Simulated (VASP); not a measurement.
VASP runs on LiH (rock salt) share one base input (PBE GGA, plane waves, VASP's PBE PAW potentials (set 64)) and change the settings named in each case.

### INCAR
```
! general
SYSTEM = LiH
PREC   = Accurate
ENCUT  = 520   ! plane-wave cut-off (eV)
LREAL  = .FALSE.   ! projection in real space or not
LASPH  = .TRUE.

! electronic loop
EDIFF  = 1E-6
NELM   = 100   ! most electronic steps
ALGO   = Normal   ! blocked Davidson

! smearing
ISMEAR = 0   ! Gaussian
SIGMA  = 0.05

! functional
GGA    = PE   ! PBE

! ions
ISIF   = 2   ! forces and stress, cell fixed

! output
LWAVE  = .FALSE.
LCHARG = .FALSE.
```

File KPOINTS:
```
Automatic mesh
0
Gamma
10 10 10
0 0 0
```

POSCAR:
```
LiH
2.0895090
  0.0000000000   0.9697622743   0.9874286256
  1.0000000000   0.0000000000   0.9874286256
  1.0000000000   0.9697622743   0.0000000000
Li H
1 1
Direct
  0.0000000000   0.0000000000   0.0000000000
  0.4851050000   0.5148950000   0.5148950000
```

POTCAR, in this order: Li_sv H (PBE.64 set). Program: vasp_std.

```csv
change,E(σ→0) (eV/atom),pressure (GPa),gap on the mesh (eV),plane waves
base run,-3.0563,-2.74,2.77,491
ENCUT = 250,-3.8604,-11.25,2.48,169
ENCUT = 300,-3.3139,-10.67,2.59,215
ENCUT = 350,-3.1238,-8.70,2.69,272
ENCUT = 450,-3.0580,-3.81,2.76,388
ENCUT = 550,-3.0563,-2.69,2.77,532
ENCUT = 700,-3.0561,-2.75,2.77,744
ENCUT = 800,-3.0560,-2.65,2.77,913
```

Left out are runs that ran out of time, are held back, or changed the cell or the kind of run, fixed moments of cells without a moment, rows past the twelfth, gaps on odd meshes, pressures of charged cells and columns that move by less than the noise.

The compound is LiH in the rock salt structure. The cell was not relaxed at this level, it is distorted from the ideal structure.
